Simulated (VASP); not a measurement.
# Rb2NaSrS2 (a cell with a defect) in VASP: further runs, part 2 of 3

VASP 6.6.1.

### Step 3. Single point, PBE

INCAR reads:

```
SYSTEM = Rb2NaSrS2
ALGO = Fast
EDIFF = 1E-6
ENCUT = 520
GGA = PE
ISIF = 2
ISMEAR = -1
LASPH = .True.
LCHARG = .False.
LREAL = .False.
LWAVE = .False.
NBANDS = 32
NELM = 100
PREC = Accurate
SIGMA = 0.05
```

KPOINTS reads:

```
k-points
0
Gamma
  3 3 2
  0 0 0
```

POSCAR reads:

```
Rb2NaSrS2
1.0
    4.7763890000     -0.0091710000      0.0155720000
   -0.0091710000      4.7473680000     -0.0148600000
    0.0250650000     -0.0239200000      7.6948720000
Rb Na Sr S
2 1 1 2
Direct
    0.0017335001      0.5422660534      0.6145322599
    0.5203978407      0.0182977527      0.3351002160
    0.9919446446      0.0401603269     -0.0138910406
    0.4847869856      0.5094719867      0.0114558957
    0.9626857106      0.4914398364      0.2040118217
    0.4993862467      0.9893364387      0.7973360826
```

Potentials or basis: VASP PAW PBE potentials, release 64 (Rb_sv, Na_pv, Sr_sv, S).

Run with:

```sh
$ cat potpaw_PBE.64/Rb_sv/POTCAR potpaw_PBE.64/Na_pv/POTCAR potpaw_PBE.64/Sr_sv/POTCAR potpaw_PBE.64/S/POTCAR > POTCAR
$ mpirun -np 1 vasp_std > vasp.out
```

OUTCAR:

```text
SYSTEM = Rb2NaSrS2
   EDIFF = 1E-6
   ENCUT = 520
   GGA = PE
   ISIF = 2
   ISMEAR = -1
   LASPH = .True.
   LREAL = .False.
   NELM = 100
   PREC = Accurate

 ion  position               nearest neighbor table
   1  0.002  0.542  0.615-   5 3.17   6 3.48   6 3.49   3 3.70   3 3.73   6 3.82   6 3.83   4 3.84
                             2 3.90   4 3.92   2 3.98   2 4.01   2 4.11   4 5.17   4 5.27
   2  0.520  0.018  0.335-   5 3.24   5 3.42   4 3.43   4 3.46   3 3.50   6 3.56   5 3.64   3 3.70
                             5 3.78   1 3.90   1 3.98   1 4.01   1 4.11   6 4.14
   3  0.992  0.040  0.986-   5 2.72   6 2.78   4 3.24   4 3.30   4 3.46   4 3.49   2 3.50   1 3.70
                             2 3.70   1 3.73
   4  0.485  0.509  0.011-   5 2.73   6 2.82   5 2.89   6 2.96   3 3.24   3 3.30   2 3.43   3 3.46
                             2 3.46   3 3.49   1 3.84   1 3.92   1 5.17   1 5.27
   5  0.963  0.491  0.204-   3 2.72   4 2.73   4 2.89   1 3.17   2 3.24   2 3.42   2 3.64   2 3.78

   6  0.499  0.989  0.797-   3 2.78   4 2.82   4 2.96   1 3.48   1 3.49   2 3.56   1 3.82   1 3.83
                             2 4.14

  LATTYP: Found a triclinic cell.
 ALAT       =     4.7764231883
 B/A-ratio  =     1.4071983372
 C/A-ratio  =     1.6110276869
 COS(alpha) =     0.0002248888
 COS(beta)  =     0.0065234234
 COS(gamma) =     0.7079040761

  Lattice vectors:

 A1 = (   4.7763890000,  -0.0091710000,   0.0155720000)
 A2 = (   4.7672180000,   4.7381970000,   0.0007120000)
 A3 = (   0.0250650000,  -0.0239200000,   7.6948720000)

Analysis of symmetry for initial positions (statically):
=====================================================================
 Subroutine PRICEL returns:
 Original cell was already a primitive cell.

 Routine SETGRP: Setting up the symmetry group for a
 triclinic supercell.

 Subroutine GETGRP returns: Found  1 space group operations
 (whereof  1 operations were pure point group operations)
 out of a pool of  2 trial point group operations.

The static configuration has the point symmetry C_1 .

Analysis of symmetry for dynamics (positions and initial velocities):
=====================================================================
 Subroutine PRICEL returns:
 Original cell was already a primitive cell.

 Routine SETGRP: Setting up the symmetry group for a
 triclinic supercell.

 Subroutine GETGRP returns: Found  1 space group operations
 (whereof  1 operations were pure point group operations)
 out of a pool of  2 trial point group operations.

The dynamic configuration has the point symmetry C_1 .

 Subroutine INISYM returns: Found  1 space group operations
 (whereof  1 operations are pure point group operations),
 and found     1 'primitive' translations

----------------------------------------------------------------------------------------

                                     Primitive cell

  volume of cell :     174.4792

  direct lattice vectors                    reciprocal lattice vectors
     4.776389000 -0.009171000  0.015572000     0.209366174  0.000402324 -0.000680731
    -0.009171000  4.747368000 -0.014860000     0.000402324  0.210645857  0.000653496
     0.025065000 -0.023920000  7.694872000    -0.000422914  0.000405976  0.129959317

  length of vectors
     4.776423188  4.747400115  7.694950001     0.209367667  0.210647255  0.129960639
[... 50 lines left out ...]
 -0.333333  0.333333  0.000000      2.000000
  0.000000  0.000000  0.500000      1.000000
  0.333333 -0.000000  0.500000      2.000000
  0.000000  0.333333  0.500000      2.000000
  0.333333  0.333333  0.500000      2.000000
 -0.333333  0.333333  0.500000      2.000000
   k-points           NKPTS =     10   k-points in BZ     NKDIM =     10   number of bands    NBANDS=     32
   number of dos      NEDOS =    301   number of ions     NIONS =      6
   total plane-waves  NPLWV =  77760
   dimension x,y,z NGX =    36 NGY =   36 NGZ =   60
   dimension x,y,z NGXF=    72 NGYF=   72 NGZF=  120
   ions per type =               2   1   1   2
   NGX,Y,Z   is equivalent  to a cutoff of  12.53, 12.61, 12.96 a.u.
   NGXF,Y,Z  is equivalent  to a cutoff of  25.06, 25.21, 25.93 a.u.
 SYSTEM =  Rb2NaSrS2
   PREC   = accura    normal or accurate (medium, high low for compatibility)
   ISTART =      0    job   : 0-new  1-cont  2-samecut
   ICHARG =      2    charge: 1-file 2-atom 10-const
   ISPIN  =      1    spin polarized calculation?
   LNONCOLLINEAR =      F non collinear calculations
   LSORBIT =      F    spin-orbit coupling
   LASPH  =      T    aspherical Exc in radial PAW
   ENCUT  =  520.0 eV  38.22 Ry    6.18 a.u.   8.88  8.83 14.31*2*pi/ulx,y,z
   NELM   =    100;   NELMIN=  2; NELMDL= -5     # of ELM steps
   EDIFF  = 0.1E-05   stopping-criterion for ELM
   LREAL  =      F    real-space projection
   EDIFFG = 0.1E-04   stopping-criterion for IOM
   NSW    =      0    number of steps for IOM
   IBRION =     -1    ionic relax: 0-MD 1-quasi-New 2-CG
   NFREE  =      0    steps in history (QN), initial steepest desc. (CG)
   ISIF   =      2    stress and relaxation
   ISYM   =      2    0-nonsym 1-usesym 2-fastsym
   POTIM  = 0.5000    time-step for ionic-motion
   TEBEG  =    0.0;   TEEND  =   0.0 temperature during run
   PSTRESS=    0.0 pullay stress
   NELECT =      47.0000    total number of electrons
   NUPDOWN=      -1.0000    fix difference up-down
   EMIN   =  10.00;   EMAX   =-10.00  energy-range for DOS
   EFERMI =   0.00;   METHOD = LEGACY
   ISMEAR =    -1;   SIGMA  =   0.05  broadening in eV -4-tet -1-fermi 0-gaus
   EFERMI_NEDOS =   21; number of points for ismear=-14 and -15
   IALGO  =     68    algorithm
   IMIX   =      4    mixing-type and parameters
     AMIX     =   0.40;   BMIX     =  1.00
     AMIX_MAG =   1.60;   BMIX_MAG =  1.00
  volume/ion in A,a.u.               =      29.08       196.24
  Fermi-wavevector in a.u.,A,eV,Ry     =   1.057287  1.997983 15.209354  1.117856
  Thomas-Fermi vector in A             =   2.192554
   LORBIT       =      0    0 simple, 1 ext, 2 COOP (PROOUT), +10 PAW based schemes
   GGA     = PE    functional components
   LHFCALC =     F    Hartree Fock is set to
   AEXX    =    0.0000 exact exchange contribution
   IVDW    =     0    specifies the selected vdW correction
   LEPSILON=     F    determine dielectric tensor
   LRPA    =     F    only Hartree local field effects (RPA)
 non-spin polarized calculation
 RMM-DIIS sequential band-by-band and
  energy-cutoff  :      520.00
  volume of cell :      174.48
 maximum number of plane-waves:      4720
   NGX = 17   NGY = 17   NGZ = 29

 number of electron      47.0000005 magnetization

 Free energy of the ion-electron system (eV)
  ---------------------------------------------------
  ext. energy  EPLUGINS =         0.00000000
  ---------------------------------------------------
  free energy    TOTEN  =       -18.33533160 eV

  energy without entropy =      -18.30503705  energy(sigma->0) =      -18.32018433

 E-fermi :   4.4087     XC(G=0):  -8.3582

 val. band max:        4.3553844111   @ k =   0.0000   0.0000   0.5000
 cond. band min:       4.4151178740   @ k =   0.0000   0.0000   0.5000
 fundamental gap:      0.0597334629
 Fermi energy:         4.4087220113

 k-point     1 :       0.0000    0.0000    0.0000
  band No.  band energies     occupation
      1     -32.4352      2.00000
      2     -25.2299      2.00000
      3     -24.9760      2.00000
      4     -21.5416      2.00000
      5     -21.5226      2.00000
      6     -21.5047      2.00000
[... 339 lines left out ...]
     31       7.0425      0.00000
     32       7.2658      0.00000

------------------------ aborting loop because EDIFF is reached ----------------------------------------

  FORCE on cell =-STRESS in cart. coord.  units (eV):
  Direction    XX          YY          ZZ          XY          YZ          ZX
  --------------------------------------------------------------------------------------
  -------------------------------------------------------------------------------------
  Total        5.1662241      5.0121148      5.4818471      0.2209294     -0.2520436      0.7825534
  in kB       47.4395180     46.0243898     50.3377665      2.0287125     -2.3144230      7.1858972
  external PRESSURE =      47.9338914 kB  Pullay stress =       0.0000000 kB

 VOLUME and BASIS-vectors are now :
 -----------------------------------------------------------------------------
  energy-cutoff  :      520.00
  volume of cell :      174.48
      direct lattice vectors                 reciprocal lattice vectors
     4.776389000 -0.009171000  0.015572000     0.209366174  0.000402324 -0.000680731
    -0.009171000  4.747368000 -0.014860000     0.000402324  0.210645857  0.000653496
     0.025065000 -0.023920000  7.694872000    -0.000422914  0.000405976  0.129959317

 POSITION                                       TOTAL-FORCE (eV/Angst)
 -----------------------------------------------------------------------------------
      0.01871      2.55962      4.72072         0.009717     -0.090480      0.126762
      2.49385      0.07408      2.58638        -0.214214     -0.105023      0.720264
      4.76226      0.15797      7.60283         0.015674     -0.458401     -0.193205
      2.31115      2.41393      0.08813        -0.390550     -0.061759     -0.678253
      4.59877      2.31934      1.57753         0.648149      0.327942      0.094020
      2.39617      4.67309      6.12847        -0.068776      0.387722     -0.069587
 -----------------------------------------------------------------------------------
    total drift:                                0.000152     -0.000321     -0.000176

  FREE ENERGIE OF THE ION-ELECTRON SYSTEM (eV)
  ---------------------------------------------------
  free  energy   TOTEN  =       -18.3353316026 eV

  energy  without entropy=      -18.3050370535  energy(sigma->0) =      -18.32018433
```

Wall time 2.7 min (1 thread of Intel Xeon 6975P-C (Granite Rapids), shared host); peak memory 0.3 GiB.

Results:

```yaml
Free_energy: -18.3353 eV
Pressure: 4.8 GPa
Largest_force: 0.785 eV/Å
Band_gap_on_the_k_mesh: none (metal or under the smearing width)
```

Forces in eV/Å, atoms in the order of the input:
```
Rb   0.010 -0.090  0.127
Rb  -0.214 -0.105  0.720
Na   0.016 -0.458 -0.193
Sr  -0.391 -0.062 -0.678
S    0.648  0.328  0.094
S   -0.069  0.388 -0.070
```

Caveat: the k mesh is coarse (spacing up to 0.44 Å⁻¹), so the values aren't converged.

### Step 4. Single point, PBE

INCAR reads:

```
PREC     = Accurate       # precision mode
ENCUT    = 520            # plane-wave cutoff, eV
EDIFF    = 1E-6           # SCF threshold, eV
ISMEAR   = -1             # smearing method
SIGMA    = 0.05           # smearing width, eV
LREAL    = F              # projectors in reciprocal space
LASPH    = T              # aspherical terms in the spheres
NELM     = 100            # most SCF steps
ALGO     = Normal         # electronic algorithm
ISIF     = 2              # what is computed and relaxed
LWAVE    = F              # write WAVECAR
LCHARG   = F              # write CHGCAR
GGA      = PE             # functional
NBANDS   = 32             # bands
```

KPOINTS reads:

```
regular mesh
0
Gamma
  3 3 2
```

POSCAR reads:

```
Rb2NaSrS2
1.0
    4.7763890000     -0.0091710000      0.0155720000
   -0.0091710000      4.7473680000     -0.0148600000
    0.0250650000     -0.0239200000      7.6948720000
Rb Na Sr S
2 1 1 2
Direct
   -0.0027279556      0.5459625915      0.6161101164
    0.5228393521      0.0107170569      0.3400022250
    0.9953191240      0.0316000600     -0.0293042604
    0.4791580328      0.5135473420      0.0111145273
    0.9860307236      0.4936971970      0.1982603310
    0.4943893375      0.9924346269      0.7977987090
```

Run with:

```sh
$ cat potpaw_PBE.64/Rb_sv/POTCAR potpaw_PBE.64/Na_pv/POTCAR potpaw_PBE.64/Sr_sv/POTCAR potpaw_PBE.64/S/POTCAR > POTCAR
$ mpirun -np 1 vasp_std > vasp.out
```

Wall time 27 s (1 thread of Intel Xeon 6975P-C (Granite Rapids), shared host); peak memory 0.29 GiB.

Results (log left out):

```
Free energy            : -18.4140 eV
Pressure               : 4.7 GPa
Largest force          : 0.690 eV/Å
Band gap on the k mesh : none (metal or under the smearing width)
```

Forces on the atoms (eV/Å):
```
Rb   0.011 -0.140  0.001
Rb  -0.121  0.024  0.539
Na  -0.118 -0.233  0.065
Sr   0.300 -0.227 -0.578
S   -0.099  0.191  0.149
S    0.026  0.384 -0.175
```

Stress tensor (GPa, compression positive):
```
 4.90  0.15 -0.11
 0.15  4.42 -0.23
-0.11 -0.23  4.85
```

Levels at points of the mesh, in eV from the Fermi level:
```csv
k point,band 19,band 20,band 21,band 22,band 23,band 24,band 25,band 26,band 27,band 28
"(0.00, 0.00, 0.00)",-4.39,-4.38,-4.22,-3.96,-3.95,-1.44,-0.17,0.28,1.45,1.92
"(0.00, 0.00, 0.50)",-4.79,-4.34,-4.18,-4.00,-3.99,-0.07,0.01,0.23,0.83,1.28
```

Caveat: the k mesh is coarse (spacing up to 0.44 Å⁻¹), so the values aren't converged.

(Continued in part 3 of 3.)
